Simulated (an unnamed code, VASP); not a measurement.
# SnCl: VASP beside the unnamed code, part 2 of 2

Aim: how closely do two programs agree when they are given the same cell, functional and k mesh? The cell is taken from a series of runs on this material, whose earlier steps may have relaxed, scaled, displaced or heated it; both programs get it as it stands.

VASP 6.6.1 and the unnamed code.

So far: The structure; VASP: zone-centre phonons, PBEsol.

**3. The unnamed code: zone-centre phonons, PBEsol**

Level of this step: the unnamed code beside VASP: Kohn-Sham DFT, plane waves, PBEsol (unnamed code).

The unnamed code runs on its PAW soft_1 files.

The same cell, functional, mesh and smearing now go to the unnamed code, which takes its cutoff from its data sets.

input.yaml

```yaml
crystal:
  lattice:
    - [4.8312832055, 0.0, 0.0]
    - [-2.4156416027, 4.1840139888, 0.0]
    - [0.0, 0.0, 35.153521618]
  atoms:
    - { symbol: Cl, position: [0.0, 0.0, 0.189172398] }
    - { symbol: Cl, position: [0.3333333333, 0.6666666667, 0.3421186119] }
    - { symbol: Sn, position: [0.0, 0.0, 0.2560806186] }
    - { symbol: Sn, position: [0.3333333333, 0.6666666667, 0.2752103912] }
  periodic: [true, true, false]
kpoints:
  mp_grid: { grid: [12, 12, 1] }
hamiltonian:
  xc: pbesol
  pseudopotentials: { kind: paw, paw: { folder: soft_1 }, xc_functional: pbe }
scf:
  occupations: { method: methfessel_paxton, width: 0.2 }
output:
  eigenvalues: true
phonons:
  method: dfpt
```

Launch:

```sh
$ dft run input.yaml --threads 4 --pin off --max-ram 16384MiB --backend cpu --events-out ev --progress --plain --runs-dir out
```

Numbers of over 12 decimals in the logs are rounded to 6 here.

What it wrote:

```text
Warning: crystal.symmetry: narrowed to the stabiliser of the run's FFT grids — unitary ops 12 → 6. A phonons.method: dfpt run fills in the rows of the dynamical matrix that it does not solve by its symmetry operations, which is exact only for operations that map its FFT grids onto themselves: filled in by any other, the frequencies could depend on the order in which like atoms are typed, or, by more than the grids' own error, on where the crystal sits among the grids' points. Excluded: 6 operations. The run can therefore solve more perturbations, solve them on more k-points, or both, and cost more. [rest of the remark cut]
Engine: dft, x86_64-unknown-linux-gnu
Pseudopotentials: kind: paw
Pseudopotential: Cl, paw, valence charge 7, recommended cutoff 420 eV (normal), soft_1/Cl.paw
Pseudopotential: Sn, paw, valence charge 14, recommended cutoff 420 eV (normal), soft_1/Sn.paw
Functional definition: PBEsol
  exchange = pbesol_x
  correlation = pbesol_c
Crystal: 4 atoms, lattice volume = 710.599 Å³
Basis set: ecut = 420 eV, 13713 PW (Γ), exchange–correlation on 72×72×480 points (8 copies of the dense FFT grid, shifted against one another)
Bands: 26, of which v1, the nominal top of the filled ones, is band 21 counted from 1 (20 counted from 0)
Symmetry: 12 space group operations
k-points: 43 of 144 (irreducible under 2 space group operations, time reversal used)
Non-local potential: Cl, projectors of the file, l = 0: 2, l = 1: 2, l = 2: 1
Non-local potential: Sn, projectors of the file, l = 0: 2, l = 1: 2, l = 2: 2, l = 3: 1
PAW form: soft (Blöchl's): semilocal exchange-correlation on the pseudo side does not see the compensation charge
PAW frozen core: Cl, regenerated for the run's functional, and the local potential with it (the file was generated under x = pbe(κ = 0.804, μ = 0.219515), c = pbe(β = 0.066725))
PAW frozen core: Sn, regenerated for the run's functional, and the local potential with it (the file was generated under x = pbe(κ = 0.804, μ = 0.219515), c = pbe(β = 0.066725))
PAW one-centre angular grid: Cl, 110 points (default); XC on 64 Gauss nodes
PAW one-centre angular grid: Sn, 590 points (default); XC on 64 Gauss nodes
Initial density: superposition of atomic densities (neutral atoms: chi_scale 0, normalization atom)
Initial wavefunctions: pseudopotential atomic-orbital guess
Functional: x = pbesol(κ = 0.804, μ = 0.123457), c = pbesol(β = 0.046)
SCF iter   1: F=—  HF=-14023.983473 eV  |F-HF|=—  |Δ(HF+E_count)|=         —  Δρ=1.18e-2  dr2=2.05e0  ethr=3.10e-3  ⟨swp⟩=11.3  Hψ=7829  notcnv=0
preconditioner: auto → LDOS  [insulator: Δε(μ)=0.724 eV  Ē_g=7.781 eV  σ=0.200 eV  W_gap=0.60  n_scr=72 (ndim 8)  ℏωp=5.9 eV  f_vac=0.768  D(μ)=0.26/eV (n_scr^D=2)  ε∞_Penn≈1.6  β→1.0]
SCF iter   2: F=—  HF=-14024.748526 eV  |F-HF|=—  |Δ(HF+E_count)|=   7.65e-1  S|Δr|=    0.00e0  Δρ=1.71e-2  dr2=6.07e0  ethr=3.10e-3  ⟨swp⟩=6.2  Hψ=3699  notcnv=0  defer=40  recentre
SCF iter   3: F=—  HF=-14023.476830 eV  |F-HF|=—  |Δ(HF+E_count)|=    1.27e0  S|Δr|=    0.00e0  Δρ=4.02e-3  dr2=2.67e-1  ethr=3.10e-3  ⟨swp⟩=5.1  Hψ=3404  notcnv=0  defer=16
SCF iter   4: F=—  HF=-14023.418247 eV  |F-HF|=—  |Δ(HF+E_count)|=   5.86e-2  S|Δr|=    0.00e0  Δρ=6.79e-4  dr2=5.35e-3  ethr=6.35e-4  ⟨swp⟩=2.4  Hψ=1939  notcnv=0  defer=34
SCF iter   5: F=—  HF=-14023.416153 eV  |F-HF|=—  |Δ(HF+E_count)|=   2.09e-3  S|Δr|=    0.00e0  Δρ=1.27e-4  dr2=1.75e-4  ethr=1.27e-5  ⟨swp⟩=3.7  Hψ=2614  notcnv=0  defer=34
SCF iter   6: F=—  HF=-14023.416171 eV  |F-HF|=—  |Δ(HF+E_count)|=   1.84e-5  S|Δr|=    0.00e0  Δρ=4.30e-5  dr2=8.61e-6  ethr=4.18e-7  ⟨swp⟩=3.5  Hψ=2516  notcnv=0  defer=34
SCF iter   7: F=—  HF=-14023.416188 eV  |F-HF|=—  |Δ(HF+E_count)|=   1.67e-5  S|Δr|=    0.00e0  Δρ=6.92e-6  dr2=7.33e-7  ethr=2.05e-8  ⟨swp⟩=3.3  Hψ=2421  notcnv=0  defer=34
SCF iter   8: F=—  HF=-14023.416163 eV  |F-HF|=—  |Δ(HF+E_count)|=   2.46e-5  S|Δr|=    0.00e0  Δρ=1.72e-6  dr2=1.01e-8  ethr=1.74e-9  ⟨swp⟩=3.7  Hψ=2495  notcnv=0  defer=37
SCF iter   9: F=—  HF=-14023.416164 eV  |F-HF|=—  |Δ(HF+E_count)|=   1.42e-7  S|Δr|=    0.00e0  Δρ=2.53e-7  dr2=2.43e-10  ethr=2.40e-11  ⟨swp⟩=3.2  Hψ=2454  notcnv=0  defer=37
SCF iter  10: F=—  HF=-14023.416164 eV  |F-HF|=—  |Δ(HF+E_count)|=   6.14e-9  S|Δr|=    0.00e0  Δρ=5.46e-8  dr2=1.97e-11  ethr=1.00e-12  ⟨swp⟩=3.5  Hψ=2480  notcnv=0  defer=37
SCF iter  11: F=-14023.416164 eV  HF=-14023.416164 eV  |F-HF|=2.98e-10  |Δ(HF+E_count)|=  1.06e-10  S|Δr|=    0.00e0  Δρ=1.35e-8  dr2=1.06e-12  ethr=1.00e-12  ⟨swp⟩=25.1  Hψ=9221  notcnv=0
SCF 1 converged in 11 iterations: F = -14023.416164 eV  dr2 = 1.06e-12
  greatest PAW one-centre occupation: 0.991 electrons in one spin orbital (limit 2), on the Sn atom at site 3 (counted from 0), in its partial waves of l = 2
DFPT response loops at Γ: preconditioner auto → none (partly filled bands, converged f_vac=0.773); β = 0.50; Broyden in place of MSR1
SCF converged after 11 iterations
Stability not checked: this state was not tested for a lower state beside it, because cold or Methfessel-Paxton smearing, or corrected tetrahedra, fill the levels in a way that the test cannot read (fill_not_monotonic; see scf.lower_state_search)
Free energy (F): -14023.416164 eV
Harris-Foulkes:  -14023.416164 eV  (|F-HF|=2.98e-10)
Internal energy: -14023.416702 eV  (E = F + TS)
E sigma→0 (E₀):  -14023.416298 eV
Entropy (-TS):   0.000539 eV (0.135 meV/atom)
Fermi energy:    -6.323340 eV
Step filling:    the computed levels leave a gap of 0.0000 eV = 0.0 smearing widths at the electron count; against every level under it full and every level over it empty, smearing changes F+E_penalty+E_count by -0.153 meV and its σ→0 estimate by -0.287 meV
--- Per-component energies (eV) ---
  E_band       = -810.378513
  E_kinetic    = 639.449170
  E_local      = -58175.540202  (includes V_loc(G=0)·N_el)
  E_nonlocal   = 357.492019
  E_hartree    = 28706.265387
  E_xc         = -459.731165
  E_vxc        = -389.488951  (∫ρ·V_xc dr)
  E_paw        = -9875.903578  (= ΣΔE_a)
  E_vpaw       = -654.822143  (= ΣTr[D̂ρ^β])
  E_aug_tail   = 0.000794  (compensation charges beyond the density's cutoff)
  E_ewald      = 24783.824328
  E_core_change = 0.726543  (= ΣΔE_core)
  E_smearing   = 0.000539  (= −TS)
  E_closure    = -0.000000  (closes the sum)
  Σ components = -14023.416164   (vs F -14023.416164, Δ=0.00e0)
--- Band table (eV; the first three rows and the last of 43) ---
  k-point 0: bands = [... 17 lower, -8.5237, -8.5237, -6.7843, -6.3507, -6.3507, -4.4376, -3.1033, -3.1033, ... 1 higher]
  k-point 1: bands = [... 17 lower, -8.5358, -8.5261, -7.3326, -6.4355, -5.7326, -4.3878, -3.1315, -2.9048, ... 1 higher]
  k-point 2: bands = [... 17 lower, -8.5680, -8.5340, -7.8363, -6.6298, -5.1376, -4.2488, -2.9752, -2.3806, ... 1 higher]
  k-point 42: bands = [... 17 lower, -8.6950, -8.5593, -8.3995, -7.5683, -3.4552, -3.1433, -2.5142, -1.9425, ... 1 higher]
--- Phonons (Γ-DFPT): 8 representative perturbations + reference, on 43 of 144 k-points (Σ response iterations 41) ---
  ASR residual: 3.672e-5 → 0.000e0 eV/Å²; symmetrization residual: 9.814e-6 eV/Å²
  The last average, over the group as it would stand without the narrowing to the FFT grids, took up to 2.991e-6 eV/Å² of the zone centre's force constants
  ASR residual per site (eV/Å²): 3.62e-5 3.67e-5 6.23e-6 1.26e-5
  Γ frequencies (cm⁻¹): 0.00 0.00 0.00 30.56 30.56 54.61 54.61 100.61 180.76 180.76 357.35 370.05
  non-analytic LO–TO correction: not included (Born effective charges unavailable; polar crystals: no LO–TO splitting at Γ)
```

Run time: 1.9 min. Hardware: 4 threads of Intel Xeon 6975P-C (Granite Rapids), shared host; peak memory 3.1 GiB.

**4. Differences**

Known differences besides the potentials themselves: the unnamed code cuts the interaction across the vacuum, VASP repeats the sheet without a dipole correction; the cutoff is 420 eV in the unnamed code and 500 eV in VASP; the unnamed code makes its cores anew for this functional, VASP keeps those of its PBE data sets. Total energies have different zeros and are not compared.

The two programs side by side:

```
                  quantity  unnamed  VASP  difference
optical mode 1 to 2 (cm⁻¹)    30.6   27.8        +2.7
optical mode 3 to 4 (cm⁻¹)    54.6   52.6     +3.84 %
     optical mode 5 (cm⁻¹)   100.6  100.1     +0.49 %
optical mode 6 to 7 (cm⁻¹)   180.8  180.6     +0.08 %
     optical mode 8 (cm⁻¹)   357.4  355.3     +0.57 %
     optical mode 9 (cm⁻¹)   370.1  368.2     +0.50 %
```

Modes are paired by rising frequency, not by their patterns, so a pair may set unlike modes beside each other; they are those without the splitting of longitudinal modes. Where the cell holds vacuum, a pressure given here is an average over it and none of the material.

**5. What came out**

```json
{
  "r.m.s. difference of the optical zone-centre modes, each program's sorted by frequency (zone-centre phonons, PBEsol)": "1.8 cm⁻¹",
  "difference in optical mode 3 to 4 (zone-centre phonons, PBEsol)": "+3.8 %"
}
```

In words: The r.m.s. difference of the optical zone-centre modes, each program's sorted by frequency is 1.8 cm⁻¹ (zone-centre phonons, PBEsol). Among the rows given in per cent, the largest difference of the zone-centre phonons, PBEsol pair is in optical mode 3 to 4, +3.8 %. How closely two codes agree says nothing of how well the functional describes the real material.

[Lines on the potential files, build, host, timing and source positions are cut from VASP's logs without a mark.]

[Logs are printed without paths, hosts, clocks, repeated set-up lines and the standing remarks that a program may print on its own settings, such as how far it seeks lower states.]

[Hosts, paths, dates, database ids (printed as entryN), source tags and the programs' standing remarks are cut or masked in the printed files.]

[VASP runs that did not converge can be left out without a line of their own.]
